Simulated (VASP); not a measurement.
# ZrAs (P-6m2) in VASP: notebook

The runs below take ZrAs through single point, with r2SCAN.

Everything below comes from runs of VASP 6.6.1. Logs are shortened: lines on timing, memory, paths and dates and some standing lists are left out, and cuts for length are marked.

**1. The cell of the first run**

The structure is hexagonal, space group P-6m2 (No. 187). The conventional cell has a = 3.688 Å, b = 3.688 Å, c = 3.518 Å, α = 90.00°, β = 90.00°, γ = 120.00°. Zr (site symmetry -6m2) has 6 As at 2.76 Å and 8 Zr at 3.52 to 3.69 Å within 3.7 Å. Within 3.7 Å of As (site symmetry -6m2) lie 6 Zr at 2.76 Å and 8 As at 3.52 to 3.69 Å.

**2. Single point, r2SCAN**

The input, POSCAR:

```
ZrAs
1.0
    3.6883724480      0.0000000000      0.0000000000
   -1.8441862240      3.1942242386      0.0000000000
    0.0000000000      0.0000000000      3.5177084110
Zr As
1 1
Direct
    0.0000000000      0.0000000000      0.0000000000
    0.6666666667      0.3333333333      0.5000000000
```

The input, INCAR.step1:

```
PREC = Accurate
ENCUT = 550
ISMEAR = 0
SIGMA = 0.05
LREAL = F
LASPH = T
NELM = 120
NBANDS = 16
GGA = PE
ALGO = Normal
EDIFF = 1E-5
LWAVE = T
LCHARG = F
GGA_COMPAT = F
```

The input, INCAR.step2:

```
PREC = Accurate
ENCUT = 550
EDIFF = 1E-6
ISMEAR = 0
SIGMA = 0.05
LREAL = F
LASPH = T
NELM = 120
ALGO = Normal
ISIF = 2
LWAVE = F
LCHARG = F
METAGGA = R2SCAN
LMIXTAU = T
NBANDS = 16
ISTART = 1
GGA_COMPAT = F
```

The input, KPOINTS:

```
Automatic mesh
0
Gamma
  10 10 10
```

Potentials or basis: VASP PAW PBE potentials, release 64 (Zr_sv, As).

Command:

```console
$ cat potpaw_PBE.64/Zr_sv/POTCAR potpaw_PBE.64/As/POTCAR > POTCAR
$ cp INCAR.step1 INCAR
$ mpirun -np 1 vasp_std > vasp.out
$ cp INCAR.step2 INCAR
$ mpirun -np 1 vasp_std > vasp.out
```

OUTCAR:

```text
PREC = Accurate
   ENCUT = 550
   EDIFF = 1E-6
   ISMEAR = 0
   LREAL = F
   LASPH = T
   NELM = 120
   ISIF = 2
   METAGGA = R2SCAN
   ISTART = 1

 ion  position               nearest neighbor table
   1  0.000  0.000  0.000-   2 2.76   2 2.76   2 2.76   2 2.76   2 2.76   2 2.76
   2  0.667  0.333  0.500-   1 2.76   1 2.76   1 2.76   1 2.76   1 2.76   1 2.76

  LATTYP: Found a hexagonal cell.
 ALAT       =     3.6883724480
 C/A-ratio  =     0.9537291747

  Lattice vectors:

 A1 = (   3.6883724480,   0.0000000000,   0.0000000000)
 A2 = (  -1.8441862240,   3.1942242386,   0.0000000000)
 A3 = (   0.0000000000,   0.0000000000,   3.5177084110)

Analysis of symmetry for initial positions (statically):
=====================================================================
 Subroutine PRICEL returns:
 Original cell was already a primitive cell.

 Routine SETGRP: Setting up the symmetry group for a
 hexagonal supercell.

 Subroutine GETGRP returns: Found 12 space group operations
 (whereof 12 operations were pure point group operations)
 out of a pool of 24 trial point group operations.

The static configuration has the point symmetry D_3h.

Analysis of symmetry for dynamics (positions and initial velocities):
=====================================================================
 Subroutine PRICEL returns:
 Original cell was already a primitive cell.

 Routine SETGRP: Setting up the symmetry group for a
 hexagonal supercell.

 Subroutine GETGRP returns: Found 12 space group operations
 (whereof 12 operations were pure point group operations)
 out of a pool of 24 trial point group operations.

The dynamic configuration has the point symmetry D_3h.

 Subroutine INISYM returns: Found 12 space group operations
 (whereof 12 operations are pure point group operations),
 and found     1 'primitive' translations

----------------------------------------------------------------------------------------

                                     Primitive cell

  volume of cell :      41.4438

  direct lattice vectors                    reciprocal lattice vectors
     3.688372448  0.000000000  0.000000000     0.271122294  0.156532530  0.000000000
    -1.844186224  3.194224239  0.000000000     0.000000000  0.313065059  0.000000000
     0.000000000  0.000000000  3.517708411     0.000000000  0.000000000  0.284275978

  length of vectors
     3.688372448  3.688372448  3.517708411     0.313065059  0.313065059  0.284275978

  position of ions in fractional coordinates (direct lattice)
     0.000000000  0.000000000  0.000000000
     0.666666667  0.333333333  0.500000000

  ion indices of the primitive-cell ions
   primitive index   ion index
                 1           1
                 2           2

----------------------------------------------------------------------------------------

 KPOINTS: Automatic mesh

Automatic generation of k-mesh.
 Grid dimensions read from file:
 generate k-points for:   10   10   10

 Generating k-lattice:

  Cartesian coordinates                     Fractional coordinates (reciprocal lattice)
     0.027112229  0.015653253  0.000000000     0.100000000  0.000000000  0.000000000
     0.000000000  0.031306506  0.000000000     0.000000000  0.100000000  0.000000000
     0.000000000  0.000000000  0.028427598     0.000000000  0.000000000  0.100000000

  Length of vectors
     0.031306506  0.031306506  0.028427598

  Shift w.r.t. Gamma in fractional coordinates (k-lattice)
     0.000000000  0.000000000  0.000000000

 Subroutine IBZKPT returns following result:
 ===========================================

 Found     84 irreducible k-points:

 Following reciprocal coordinates:
            Coordinates               Weight
  0.000000  0.000000  0.000000      1.000000
  0.100000  0.000000  0.000000      6.000000
  0.200000  0.000000  0.000000      6.000000
  0.300000  0.000000  0.000000      6.000000
  0.400000  0.000000  0.000000      6.000000
  0.500000  0.000000  0.000000      3.000000
[... 16 lines left out ...]
  0.300000  0.100000  0.100000     24.000000
  0.400000  0.100000  0.100000     24.000000
 [... further k-points ...]
   k-points           NKPTS =     84   k-points in BZ     NKDIM =     84   number of bands    NBANDS=     16
   number of dos      NEDOS =    301   number of ions     NIONS =      2
   total plane-waves  NPLWV =  21952
   dimension x,y,z NGX =    28 NGY =   28 NGZ =   28
   dimension x,y,z NGXF=    56 NGYF=   56 NGZF=   56
   ions per type =               1   1
   NGX,Y,Z   is equivalent  to a cutoff of  12.62, 12.62, 13.23 a.u.
   NGXF,Y,Z  is equivalent  to a cutoff of  25.24, 25.24, 26.47 a.u.
 SYSTEM =  unknown system
   PREC   = accura    normal or accurate (medium, high low for compatibility)
   ISTART =      1    job   : 0-new  1-cont  2-samecut
   ICHARG =      0    charge: 1-file 2-atom 10-const
   ISPIN  =      1    spin polarized calculation?
   LNONCOLLINEAR =      F non collinear calculations
   LSORBIT =      F    spin-orbit coupling
   LASPH  =      T    aspherical Exc in radial PAW
   ENCUT  =  550.0 eV  40.42 Ry    6.36 a.u.   7.05  7.05  6.73*2*pi/ulx,y,z
   NELM   =    120;   NELMIN=  2; NELMDL=  0     # of ELM steps
   EDIFF  = 0.1E-05   stopping-criterion for ELM
   LREAL  =      F    real-space projection
   EDIFFG = 0.1E-04   stopping-criterion for IOM
   NSW    =      0    number of steps for IOM
   IBRION =     -1    ionic relax: 0-MD 1-quasi-New 2-CG
   NFREE  =      0    steps in history (QN), initial steepest desc. (CG)
   ISIF   =      2    stress and relaxation
   ISYM   =      2    0-nonsym 1-usesym 2-fastsym
   POTIM  = 0.5000    time-step for ionic-motion
   TEBEG  =    0.0;   TEEND  =   0.0 temperature during run
   PSTRESS=    0.0 pullay stress
   NELECT =      17.0000    total number of electrons
   NUPDOWN=      -1.0000    fix difference up-down
   EMIN   =  10.00;   EMAX   =-10.00  energy-range for DOS
   EFERMI =   0.00;   METHOD = LEGACY
   ISMEAR =     0;   SIGMA  =   0.05  broadening in eV -4-tet -1-fermi 0-gaus
   EFERMI_NEDOS =   21; number of points for ismear=-14 and -15
   IALGO  =     38    algorithm
   IMIX   =      4    mixing-type and parameters
     AMIX     =   0.40;   BMIX     =  1.00
     AMIX_MAG =   1.60;   BMIX_MAG =  1.00
  volume/ion in A,a.u.               =      20.72       139.84
  Fermi-wavevector in a.u.,A,eV,Ry     =   1.216385  2.298635 20.131085  1.479593
  Thomas-Fermi vector in A             =   2.351741
   LORBIT       =      0    0 simple, 1 ext, 2 COOP (PROOUT), +10 PAW based schemes
   METAGGA = R2SCAN    functional components
   LHFCALC =     F    Hartree Fock is set to
   AEXX    =    0.0000 exact exchange contribution
   IVDW    =     0    specifies the selected vdW correction
   LEPSILON=     F    determine dielectric tensor
   LRPA    =     F    only Hartree local field effects (RPA)
 non-spin polarized calculation
 Gauss-broadening in eV      SIGMA  =   0.05
  energy-cutoff  :      550.00
  volume of cell :       41.44
 maximum number of plane-waves:      1226
   NGX = 15   NGY = 15   NGZ = 13

 number of electron      17.0000000 magnetization

 Free energy of the ion-electron system (eV)
  ---------------------------------------------------
  ext. energy  EPLUGINS =         0.00000000
  ---------------------------------------------------
  free energy    TOTEN  =       -39.74725106 eV

  energy without entropy =      -39.74323410  energy(sigma->0) =      -39.74524258

 E-fermi :   7.7622     XC(G=0): -11.5152

 val. band max:        7.7527158351   @ k =   0.4000   0.0000   0.3000
 cond. band min:       7.7652933091   @ k =   0.2000   0.2000   0.3000
 fundamental gap:      0.0125774740
 Fermi energy:         7.7621520679

 k-point     1 :       0.0000    0.0000    0.0000
  band No.  band energies     occupation
      1     -43.0056      2.00000
      2     -20.3037      2.00000
      3     -20.3037      2.00000
      4     -20.1825      2.00000
      5      -4.8799      2.00000
      6       5.9491      2.00000
[... 8 lines left out ...]
     15      16.7543      0.00000
     16      17.4897      0.00000

 k-point     2 :       0.1000    0.0000    0.0000
  band No.  band energies     occupation
      1     -43.0038      2.00000
      2     -20.3279      2.00000
      3     -20.3091      2.00000
      4     -20.1791      2.00000
      5      -4.7535      2.00000
      6       5.4466      2.00000
[... 8 lines left out ...]
     15      16.5341      0.00000
     16      17.9754      0.00000

 k-point     3 :       0.2000    0.0000    0.0000
  band No.  band energies     occupation
      1     -42.9990      2.00000
      2     -20.3905      2.00000
      3     -20.3232      2.00000
      4     -20.1701      2.00000
      5      -4.4024      2.00000
      6       4.4874      2.00000
[... 8 lines left out ...]
     15      16.6650      0.00000
     16      18.8759      0.00000

 k-point     4 :       0.3000    0.0000    0.0000
  band No.  band energies     occupation
      1     -42.9932      2.00000
      2     -20.4667      2.00000
      3     -20.3405      2.00000
      4     -20.1589      2.00000
      5      -3.9144      2.00000
      6       3.5049      2.00000
[... 8 lines left out ...]
     15      17.6457      0.00000
     16      18.4258      0.00000
[... 324 lines left out ...]
 k-point    22 :       0.2000    0.1000    0.1000
  band No.  band energies     occupation
      1     -42.9936      2.00000
      2     -20.4310      2.00000
      3     -20.3376      2.00000
      4     -20.1887      2.00000
      5      -4.0048      2.00000
      6       4.0069      2.00000
[... 8 lines left out ...]
     15      16.7209      0.00000
     16      18.3739      0.00000

 k-point    23 :       0.3000    0.1000    0.1000
  band No.  band energies     occupation
      1     -42.9883      2.00000
      2     -20.4942      2.00000
      3     -20.3574      2.00000
      4     -20.1777      2.00000
      5      -3.5491      2.00000
      6       3.2073      2.00000
[... 8 lines left out ...]
     15      16.9467      0.00000
     16      18.6986      0.00000

 k-point    24 :       0.4000    0.1000    0.1000
  band No.  band energies     occupation
      1     -42.9850      2.00000
      2     -20.5328      2.00000
      3     -20.3696      2.00000
      4     -20.1709      2.00000
      5      -3.2269      2.00000
      6       2.7133      2.00000
[... 8 lines left out ...]
     15      16.7891      0.00000
     16      19.3874      0.00000

 [... further k-points ...]

------------------------ aborting loop because EDIFF is reached ----------------------------------------

  FORCE on cell =-STRESS in cart. coord.  units (eV):
  Direction    XX          YY          ZZ          XY          YZ          ZX
  --------------------------------------------------------------------------------------
  -------------------------------------------------------------------------------------
  Total        0.0259110      0.0259110      0.0119092      0.0000000      0.0000000      0.0000000
  in kB        1.0016951      1.0016951      0.4603988      0.0000000      0.0000000      0.0000000
  external PRESSURE =       0.8212630 kB  Pullay stress =       0.0000000 kB

 VOLUME and BASIS-vectors are now :
 -----------------------------------------------------------------------------
  energy-cutoff  :      550.00
  volume of cell :       41.44
      direct lattice vectors                 reciprocal lattice vectors
     3.688372448  0.000000000  0.000000000     0.271122294  0.156532530  0.000000000
    -1.844186224  3.194224239  0.000000000     0.000000000  0.313065059  0.000000000
     0.000000000  0.000000000  3.517708411     0.000000000  0.000000000  0.284275978

 POSITION                                       TOTAL-FORCE (eV/Angst)
 -----------------------------------------------------------------------------------
      0.00000      0.00000      0.00000        -0.000000     -0.000000      0.000000
      1.84419      1.06474      1.75885         0.000000      0.000000      0.000000
 -----------------------------------------------------------------------------------
    total drift:                                0.000000     -0.000000      0.000000

  FREE ENERGIE OF THE ION-ELECTRON SYSTEM (eV)
  ---------------------------------------------------
  free  energy   TOTEN  =       -39.7472510582 eV

  energy  without entropy=      -39.7432340995  energy(sigma->0) =      -39.74524258
```

Wall time 97 s (1 thread of Intel Xeon 8481C, shared host); peak memory 0.21 GiB.

What came out:

* Free energy: -39.7473 eV
* Pressure: 0.1 GPa
* Band gap on the k mesh: zero (an odd number of electrons rules out a gap without spin polarisation)

Caveat: the PAW data sets were made with another functional, which shifts forces and pressure a little; an odd number of electrons without spin polarisation forces a metal; a magnetic or distorted state may lie lower.

**3. Single point, r2SCAN (19.89 Å³/atom)**

This run uses another cell than the first one, of 19.89 Å³/atom.

The input, POSCAR:

```
ZrAs
1.0
    3.6281326933      0.0000000000      0.0000000000
   -1.8140663466      3.1420550807      0.0000000000
    0.0000000000      0.0000000000      3.4900711760
Zr As
1 1
Direct
    0.0000000000      0.0000000000      0.0000000000
    0.6666666667      0.3333333333      0.5000000000
```

The input, INCAR.step1:

```
SYSTEM = ZrAs
PREC = Accurate
ENCUT = 550
ISMEAR = 0
SIGMA = 0.05
LREAL = .False.
LASPH = .True.
NELM = 120
NBANDS = 16
GGA = PE
ALGO = Normal
EDIFF = 1E-5
LWAVE = .True.
LCHARG = .False.
GGA_COMPAT = .False.
```

The input, INCAR.step2:

```
SYSTEM = ZrAs
PREC = Accurate
ENCUT = 550
EDIFF = 1E-6
ISMEAR = 0
SIGMA = 0.05
LREAL = .False.
LASPH = .True.
NELM = 120
ALGO = Normal
ISIF = 2
LWAVE = .False.
LCHARG = .True.
METAGGA = R2SCAN
LMIXTAU = .True.
LELF = .True.
LVHAR = .True.
NBANDS = 16
ISTART = 1
GGA_COMPAT = .False.
```

The input, KPOINTS:

```
Automatic mesh
0
Gamma
  10 10 10
  0 0 0
```

Potentials or basis: VASP PAW PBE potentials, release 64 (Zr_sv, As).

Command:

```console
$ cat potpaw_PBE.64/Zr_sv/POTCAR potpaw_PBE.64/As/POTCAR > POTCAR
$ cp INCAR.step1 INCAR
$ mpirun -np 1 vasp_std > vasp.out
$ cp INCAR.step2 INCAR
$ mpirun -np 1 vasp_std > vasp.out
```

Run time: 7 min. Hardware: 1 thread of Intel Xeon 8481C, shared host; peak memory 0.2 GiB.

It converged, with:

```yaml
Free_energy: -39.7199 eV
Pressure: 5.3 GPa
Band_gap_on_the_k_mesh: zero (an odd number of electrons rules out a gap without spin polarisation)
```

Levels at points of the mesh, in eV from the Fermi level:
```tsv
k point	band 6	band 7	band 8	band 9	band 10	band 11
(0.00, 0.00, 0.00)	-1.79	-1.79	-1.57	0.06	2.80	2.80
(0.50, 0.00, 0.00)	-5.42	-1.92	-1.25	-0.67	2.26	3.62
(0.00, 0.00, 0.50)	-6.17	-0.96	-0.96	0.65	0.65	3.73
(0.50, 0.00, 0.50)	-4.54	-3.77	-2.67	0.25	3.52	4.34
```

Caveat: the cell stands under pressure; the PAW data sets were made with another functional, which shifts forces and pressure a little; an odd number of electrons without spin polarisation forces a metal; a magnetic or distorted state may lie lower.
